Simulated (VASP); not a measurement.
All values below come from PBE GGA with D3 dispersion (Becke-Johnson damping), VASP's PBE PAW potentials (set 64) (plane waves; VASP).

The input files of a VASP run:

**POSCAR**
```
C on Cu
1
    2.4600000000     0.0000000000     0.0000000000
   -1.2300000000     2.1304220000     0.0000000000
    0.0000000000     0.0000000000    24.1527030000
Cu C
4 2
Direct
  0.0000000000   0.0000000000   0.3105240000
  0.3333330000   0.6666670000   0.3968180000
  0.6666670000   0.3333330000   0.4831120000
  0.0000000000   0.0000000000   0.5694060000
  0.6666670000   0.3333330000   0.6894760000
  0.3333330000   0.6666670000   0.6894760000
```

INCAR:
```
# general
SYSTEM   =  C on Cu
PREC     =  Normal
ENCUT    =  450   # plane-wave cut-off (eV)
LREAL    =  Auto   # projection in real space or not
LASPH    =  .True.
SYMPREC  =  1E-4

# electronic loop
EDIFF    =  1E-5   # SCF stop (eV)
NELM     =  100
NELMIN   =  4
ALGO     =  Normal   # blocked Davidson
LMAXMIX  =  4

# smearing
ISMEAR   =  1   # Methfessel-Paxton
SIGMA    =  0.1   # width (eV)

# functional
GGA      =  PE   # PBE
IVDW     =  12   # D3, Becke-Johnson

# ions
IBRION   =  2   # conjugate gradients
NSW      =  70   # most ionic steps
ISIF     =  2
EDIFFG   =  -0.03

# output
LWAVE    =  .True.
LCHARG   =  .False.

# other
LDIPOL   =  .True.
IDIPOL   =  3
DIPOL    =  0.5 0.5 0.5
```

### KPOINTS
```
Automatic mesh
0
Gamma
11 11 1
0 0 0
```

POTCAR, in this order: Cu C (PBE.64 set). Program: vasp_std.

The run wrote:

### OSZICAR
```
...
DAV:   1    -0.322599906147E+02   -0.52225E-02   -0.31673E+00   992   0.107E+01    0.211E-01
DAV:   2    -0.322644624496E+02   -0.44718E-02   -0.57534E-02  1248   0.224E+00    0.173E-01
DAV:   3    -0.322643795322E+02    0.82917E-04   -0.57481E-03  1663   0.175E+00    0.123E-01
DAV:   4    -0.322649673782E+02   -0.58785E-03   -0.14744E-02  1446   0.461E+00    0.147E-01
DAV:   5    -0.322640680387E+02    0.89934E-03   -0.65318E-03  1367   0.293E+00    0.286E-02
DAV:   6    -0.322640933658E+02   -0.25327E-04   -0.36453E-04  1471   0.258E-01    0.111E-02
DAV:   7    -0.322640911201E+02    0.22457E-05   -0.21608E-05   819   0.190E-01
  11 F= -.34529257E+02 E0= -.34529329E+02  d E =-.412386E-02
       N       E                     dE             d eps       ncg     rms          rms(c)
DAV:   1    -0.322447925961E+02    0.19301E-01   -0.28761E+01   992   0.332E+01    0.688E-01
DAV:   2    -0.322908744225E+02   -0.46082E-01   -0.57405E-01  1192   0.655E+00    0.528E-01
DAV:   3    -0.322896900090E+02    0.11844E-02   -0.49199E-02  1608   0.421E+00    0.379E-01
DAV:   4    -0.322955176895E+02   -0.58277E-02   -0.12559E-01  1440   0.125E+01    0.451E-01
DAV:   5    -0.322872701032E+02    0.82476E-02   -0.70045E-02  1374   0.907E+00    0.167E-01
DAV:   6    -0.322872899681E+02   -0.19865E-04   -0.50014E-03  1766   0.257E+00    0.795E-02
DAV:   7    -0.322871906541E+02    0.99314E-04   -0.12753E-03  1667   0.139E+00    0.226E-02
DAV:   8    -0.322871977743E+02   -0.71202E-05   -0.15363E-04  1516   0.182E-01    0.147E-02
DAV:   9    -0.322871993084E+02   -0.15342E-05   -0.30093E-05   780   0.186E-01
  12 F= -.34536860E+02 E0= -.34536875E+02  d E =-.117272E-01
       N       E                     dE             d eps       ncg     rms          rms(c)
DAV:   1    -0.321288862117E+02    0.15831E+00   -0.11960E+02  1047   0.734E+01    0.174E+00
DAV:   2    -0.323332591441E+02   -0.20437E+00   -0.24780E+00  1309   0.139E+01    0.113E+00
DAV:   3    -0.323242481176E+02    0.90110E-02   -0.12407E-01  1351   0.744E+00    0.836E-01
DAV:   4    -0.323238304870E+02    0.41763E-03   -0.62887E-02  1326   0.999E+00    0.639E-01
DAV:   5    -0.323346966556E+02   -0.10866E-01   -0.25683E-01  1223   0.187E+01    0.728E-01
DAV:   6    -0.323198429267E+02    0.14854E-01   -0.25937E-01  1453   0.170E+01    0.242E-01
DAV:   7    -0.323169445002E+02    0.28984E-02   -0.32466E-02  1879   0.463E+00    0.710E-02
DAV:   8    -0.323170834380E+02   -0.13894E-03   -0.23780E-03  1509   0.863E-01    0.438E-02
DAV:   9    -0.323170558556E+02    0.27582E-04   -0.31253E-04  1475   0.379E-01    0.273E-02
DAV:  10    -0.323170582611E+02   -0.24055E-05   -0.10905E-04  1243   0.167E-01    0.127E-02
DAV:  11    -0.323170606988E+02   -0.24377E-05   -0.17253E-05   857   0.132E-01
  13 F= -.34536157E+02 E0= -.34536036E+02  d E =-.110233E-01
       N       E                     dE             d eps       ncg     rms          rms(c)
DAV:   1    -0.322462748108E+02    0.70783E-01   -0.38358E+01   992   0.383E+01    0.830E-01
DAV:   2    -0.323115275685E+02   -0.65253E-01   -0.81002E-01  1418   0.135E+01    0.735E-01
DAV:   3    -0.323138654677E+02   -0.23379E-02   -0.22843E-01  1326   0.173E+01    0.606E-01
DAV:   4    -0.323058606297E+02    0.80048E-02   -0.16789E-01  1614   0.131E+01    0.408E-01
DAV:   5    -0.323041345129E+02    0.17261E-02   -0.46094E-02  1719   0.803E+00    0.296E-01
DAV:   6    -0.323027916262E+02    0.13429E-02   -0.93073E-03  1689   0.434E+00    0.603E-02
DAV:   7    -0.323028363224E+02   -0.44696E-04   -0.18085E-03  1661   0.954E-01    0.288E-02
DAV:   8    -0.323028388178E+02   -0.24954E-05   -0.17734E-04  1459   0.428E-01    0.185E-02
DAV:   9    -0.323028321215E+02    0.66963E-05   -0.54732E-05  1088   0.313E-01
  14 F= -.34539441E+02 E0= -.34539442E+02  d E =-.143076E-01
       N       E                     dE             d eps       ncg     rms          rms(c)
DAV:   1    -0.323043972318E+02   -0.15584E-02   -0.18788E+00   992   0.820E+00    0.159E-01
DAV:   2    -0.323069490344E+02   -0.25518E-02   -0.33271E-02  1273   0.169E+00    0.133E-01
DAV:   3    -0.323068683665E+02    0.80668E-04   -0.27049E-03  1645   0.106E+00    0.906E-02
DAV:   4    -0.323074215686E+02   -0.55320E-03   -0.10052E-02  1446   0.358E+00    0.126E-01
DAV:   5    -0.323067345097E+02    0.68706E-03   -0.52437E-03  1359   0.252E+00    0.220E-02
DAV:   6    -0.323067504400E+02   -0.15930E-04   -0.21552E-04  1482   0.258E-01    0.117E-02
DAV:   7    -0.323067492435E+02    0.11965E-05   -0.18771E-05   843   0.194E-01
  15 F= -.34539431E+02 E0= -.34539423E+02  d E =-.142982E-01
       N       E                     dE             d eps       ncg     rms          rms(c)
DAV:   1    -0.323046976479E+02    0.20528E-02   -0.34945E-01   992   0.353E+00    0.679E-02
DAV:   2    -0.323051405268E+02   -0.44288E-03   -0.59061E-03  1325   0.910E-01    0.584E-02
DAV:   3    -0.323051790526E+02   -0.38526E-04   -0.13183E-03  1350   0.125E+00    0.527E-02
DAV:   4    -0.323051324367E+02    0.46616E-04   -0.14837E-03  1373   0.134E+00    0.314E-02
DAV:   5    -0.323051143122E+02    0.18125E-04   -0.46127E-04  1527   0.755E-01    0.207E-02
DAV:   6    -0.323051061604E+02    0.81517E-05   -0.58937E-05   918   0.333E-01
  16 F= -.34539480E+02 E0= -.34539474E+02  d E =-.143465E-01
       N       E                     dE             d eps       ncg     rms          rms(c)
DAV:   1    -0.323068266008E+02   -0.17123E-02   -0.19965E+00   992   0.868E+00    0.145E-01
DAV:   2    -0.323098821972E+02   -0.30556E-02   -0.36669E-02  1351   0.200E+00    0.128E-01
DAV:   3    -0.323097712577E+02    0.11094E-03   -0.14375E-03  1383   0.102E+00    0.898E-02
DAV:   4    -0.323097353204E+02    0.35937E-04   -0.73060E-04  1220   0.128E+00    0.709E-02
DAV:   5    -0.323097843452E+02   -0.49025E-04   -0.22043E-03  1439   0.174E+00    0.555E-02
DAV:   6    -0.323096962729E+02    0.88072E-04   -0.23918E-03  1462   0.179E+00    0.216E-02
DAV:   7    -0.323096616783E+02    0.34595E-04   -0.32300E-04   863   0.556E-01    0.499E-03
DAV:   8    -0.323096691420E+02   -0.74637E-05   -0.83016E-05  1415   0.127E-01
  17 F= -.34540467E+02 E0= -.34540525E+02  d E =-.987344E-03
       N       E                     dE             d eps       ncg     rms          rms(c)
DAV:   1    -0.323103657015E+02   -0.70402E-03   -0.10200E-01   992   0.196E+00    0.331E-02
DAV:   2    -0.323105205083E+02   -0.15481E-03   -0.18621E-03  1421   0.528E-01    0.294E-02
DAV:   3    -0.323105222002E+02   -0.16919E-05   -0.19827E-04  1300   0.528E-01    0.229E-02
DAV:   4    -0.323105239289E+02   -0.17287E-05   -0.29560E-04   797   0.595E-01    0.190E-02
DAV:   5    -0.323105153696E+02    0.85593E-05   -0.18830E-04   790   0.489E-01    0.110E-02
DAV:   6    -0.323105134040E+02    0.19656E-05   -0.18345E-05   743   0.182E-01
  18 F= -.34540504E+02 E0= -.34540576E+02  d E =-.102427E-02
       N       E                     dE             d eps       ncg     rms          rms(c)
DAV:   1    -0.323103781061E+02    0.13726E-03   -0.26207E-03  1006   0.322E-01    0.554E-03
DAV:   2    -0.323103816898E+02   -0.35837E-05   -0.47979E-05  1106   0.774E-02    0.490E-03
DAV:   3    -0.323103816907E+02   -0.89676E-09   -0.56469E-06   601   0.851E-02    0.406E-03
DAV:   4    -0.323103818156E+02   -0.12495E-06   -0.10204E-05   629   0.119E-01
  19 F= -.34540502E+02 E0= -.34540571E+02  d E =-.102274E-02
       N       E                     dE             d eps       ncg     rms          rms(c)
DAV:   1    -0.323099739038E+02    0.40779E-03   -0.12631E-01   992   0.208E+00    0.260E-02
DAV:   2    -0.323101957478E+02   -0.22184E-03   -0.23946E-03  1566   0.725E-01    0.302E-02
DAV:   3    -0.323101894577E+02    0.62902E-05   -0.45681E-04  1454   0.732E-01    0.242E-02
DAV:   4    -0.323101798445E+02    0.96132E-05   -0.67774E-05   845   0.292E-01
  20 F= -.34540645E+02 E0= -.34540694E+02  d E =-.142433E-03
```

### OUTCAR
```
------------------------ aborting loop because EDIFF is reached ----------------------------------------
 Edisp (eV)   -2.23047
  FORCE on cell =-STRESS in cart. coord.  units (eV):
  Direction    XX          YY          ZZ          XY          YZ          ZX
  --------------------------------------------------------------------------------------
  Total       1.96785     1.96785    -0.29663     0.00000    -0.00000     0.00000
  in kB      24.90788    24.90787    -3.75454     0.00000    -0.00000     0.00000
  external pressure =       15.35 kB  Pullay stress =        0.00 kB
  volume of cell :      126.58
      direct lattice vectors                 reciprocal lattice vectors
     2.460000000  0.000000000  0.000000000     0.406504065  0.234695286  0.000000000
    -1.230000000  2.130422000  0.000000000     0.000000000  0.469390571  0.000000000
     0.000000000  0.000000000 24.152703000     0.000000000  0.000000000  0.041403233
 POSITION                                       TOTAL-FORCE (eV/Angst)
 -----------------------------------------------------------------------------------
     -0.00000      0.00000      7.33124         0.000000      0.000000      0.007138
     -0.00000      1.42028      9.43906         0.000000      0.000000     -0.005908
      1.23000      0.71014     11.53151         0.000000      0.000000     -0.001481
      0.00000      0.00000     13.63256         0.000000      0.000000     -0.008753
      1.23000      0.71014     16.93848        -0.000000      0.000000     -0.005701
     -0.00000      1.42028     16.93793        -0.000000     -0.000000      0.014705
 -----------------------------------------------------------------------------------
    total drift:                                0.000002      0.000003      0.020359
  FREE ENERGIE OF THE ION-ELECTRON SYSTEM (eV)
  ---------------------------------------------------
  free  energy   TOTEN  =       -34.5406449252 eV

  energy  without entropy=      -34.5407931200  energy(sigma->0) =      -34.54069432

 reached required accuracy - stopping structural energy minimisation
```
(Selected blocks of OUTCAR.)

**CONTCAR**
```
C on Cu
   1.00000000000000
     2.4600000000000000    0.0000000000000000    0.0000000000000000
    -1.2300000000000000    2.1304219999999998    0.0000000000000000
     0.0000000000000000    0.0000000000000000   24.1527029999999989
  Cu              C
     4     2
Direct
     0.0000000000000000    0.0000000000000000    0.3035371497350712
     0.3333330000000032    0.6666669999999968    0.3908078085380558
     0.6666669999999968    0.3333330000000032    0.4774418930722559
     0.0000000000000000    0.0000000000000000    0.5644322407287986
     0.6666669999999968    0.3333330000000032    0.7013077709871616
     0.3333330000000032    0.6666669999999968    0.7012851369386580
```

### OUTCAR
```
 val. band max:        1.2489725044   @ k =   0.2727   0.1818   0.0000

 cond. band min:       1.3627553688   @ k =   0.3636   0.0000   0.0000


 Fermi energy:         1.2780189423

 k-point     1 :       0.0000    0.0000    0.0000
  band No.  band energies     occupation
      1     -18.4850      2.00000
      2      -8.0445      2.00000
      3      -6.8931      2.00000
      4      -6.5129      2.00000
      5      -5.0443      2.00000
      6      -4.2244      2.00000
      7      -2.0660      2.00000
      8      -1.9759      2.00000
      9      -1.9464      2.00000
     10      -1.9463      2.00000
     11      -1.7856      2.00000
     12      -1.7856      2.00000
     13      -1.7174      2.00000
     14      -1.7174      2.00000
     15      -1.6422      2.00000
     16      -1.4553      2.00000
     17      -1.4553      2.00000
     18      -1.3982      2.00000
     19      -1.3982      2.00000
     20      -0.8568      2.00000
     21      -0.8568      2.00000
     22      -0.6620      2.00000
     23      -0.6620      2.00000
     24      -0.3539      2.00000
     25      -0.3539      2.00000
     26      -0.2503      2.00000
     27      -0.2503      2.00000
     28       0.0282      2.00000
     29       0.8842      2.00000
     30       4.7942      0.00000
     31       5.6861      0.00000

 k-point     2 :       0.0909   -0.0000    0.0000
  band No.  band energies     occupation
      1     -18.2889      2.00000
      2      -7.7583      2.00000
      3      -6.6340      2.00000
      4      -6.2621      2.00000
      5      -4.7923      2.00000
      6      -4.0136      2.00000
      7      -2.7157      2.00000
      8      -2.3467      2.00000
      9      -2.1078      2.00000
     10      -2.0489      2.00000
     11      -1.8782      2.00000
     12      -1.7642      2.00000
     13      -1.7218      2.00000
     14      -1.6781      2.00000
     15      -1.6242      2.00000
     16      -1.5271      2.00000
     17      -1.4375      2.00000
...
```

The cell was held fixed and only the atoms moved. The large in-plane stress comes mainly from the copper, which is squeezed onto graphene's smaller lattice.

The stack is a metal. The band edges in OUTCAR are only the nearest levels below and above the Fermi energy on this k-mesh, and the space between them is no band gap.

The cell is a stack of four copper layers and one graphene sheet on one in-plane lattice.
